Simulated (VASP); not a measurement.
These are PBE GGA, VASP's PBE PAW potentials (set 64) (plane waves; VASP) values and carry that method's errors.

Input for VASP

File KPOINTS:
```
Automatic mesh
0
Gamma
11 11 6
0 0 0
```

### INCAR
```
SYSTEM = Ho
PREC = Accurate
ENCUT = 400
EDIFF = 1E-6
NELM = 100
ALGO = Normal
LREAL = .FALSE.
LASPH = .TRUE.
ISMEAR = 2
SIGMA = 0.02
GGA = PE
LMAXMIX = 6
LWAVE = .FALSE.
LCHARG = .FALSE.
ISIF = 2
```

File POSCAR:
```
Ho
1
    1.7920320000    -3.0155200000     0.0000000000
    1.7920320000     3.0155200000     0.0000000000
    0.0000000000     0.0000000000     5.7339500000
Ho
2
Direct
  0.3333330000   0.6666670000   0.2500000000
  0.6828340000   0.3495000000   0.7500000000
```

POTCAR, in this order: Ho_3 (PBE.64 set). Program: vasp_std.

What VASP printed:

OSZICAR:
```
       N       E                     dE             d eps       ncg     rms          rms(c)
DAV:   1     0.567270234092E+02    0.56727E+02   -0.76187E+03  7644   0.108E+03
DAV:   2    -0.531156055273E+01   -0.62039E+02   -0.60738E+02  9455   0.449E+02
DAV:   3    -0.883389830186E+01   -0.35223E+01   -0.32817E+01 10739   0.741E+01
DAV:   4    -0.899245975403E+01   -0.15856E+00   -0.15281E+00 10868   0.104E+01
DAV:   5    -0.899693659207E+01   -0.44768E-02   -0.44497E-02 10680   0.176E+00    0.240E+01
DAV:   6    -0.899853490027E+01   -0.15983E-02   -0.25260E-02 10615   0.207E+00    0.143E+01
DAV:   7    -0.900753182972E+01   -0.89969E-02   -0.45258E-02 10035   0.288E+00    0.307E-01
DAV:   8    -0.900728081510E+01    0.25101E-03   -0.26448E-03  9305   0.553E-01    0.753E-02
DAV:   9    -0.900729150456E+01   -0.10689E-04   -0.24252E-04 10713   0.183E-01    0.311E-02
DAV:  10    -0.900728563115E+01    0.58734E-05   -0.22692E-05 10708   0.528E-02    0.336E-02
DAV:  11    -0.900728634628E+01   -0.71513E-06   -0.10444E-06  5715   0.127E-02
   1 F= -.90072863E+01 E0= -.90072663E+01  d E =-.802348E-04
```

OUTCAR:
```
------------------------ aborting loop because EDIFF is reached ----------------------------------------
  FORCE on cell =-STRESS in cart. coord.  units (eV):
  Direction    XX          YY          ZZ          XY          YZ          ZX
  --------------------------------------------------------------------------------------
  Total        0.1639414      0.8665271     -0.4956826     -0.0706688      0.0000000      0.0000000
  in kB        4.2384534     22.4027258    -12.8151107     -1.8270342      0.0000000      0.0000000
  external PRESSURE =       4.6086895 kB  Pullay stress =       0.0000000 kB
  volume of cell :       61.97
      direct lattice vectors                 reciprocal lattice vectors
     1.792032000 -3.015520000  0.000000000     0.279012875 -0.165808882  0.000000000
     1.792032000  3.015520000  0.000000000     0.279012875  0.165808882  0.000000000
     0.000000000  0.000000000  5.733950000     0.000000000  0.000000000  0.174399847
 POSITION                                       TOTAL-FORCE (eV/Angst)
 -----------------------------------------------------------------------------------
      1.79203      1.00518      1.43349         0.086633      0.038979      0.000000
      1.84998     -1.00518      4.30046        -0.086633     -0.038979      0.000000
 -----------------------------------------------------------------------------------
    total drift:                                0.000005      0.000000      0.000000
  FREE ENERGIE OF THE ION-ELECTRON SYSTEM (eV)
  ---------------------------------------------------
  free  energy   TOTEN  =        -9.0072863463 eV

  energy  without entropy=       -9.0072061115  energy(sigma->0) =       -9.00726629
```
(Selected blocks of OUTCAR.)

The 4f electrons are frozen in the core of the lanthanide potential, so 4f levels and their magnetism are missing.

The crystal is Ho metal in a distorted hcp structure: the cell is strained off the hexagonal shape (the in-plane vectors meet at 118.6°), and atoms are displaced from their ideal sites. Neither was relaxed, so the forces and the unequal stresses along x and y belong to this distorted cell, not to ideal hcp Ho. The run is one of a series of settings (ISMEAR = 2, SIGMA = 0.02 against the base run), some of them coarse on purpose.
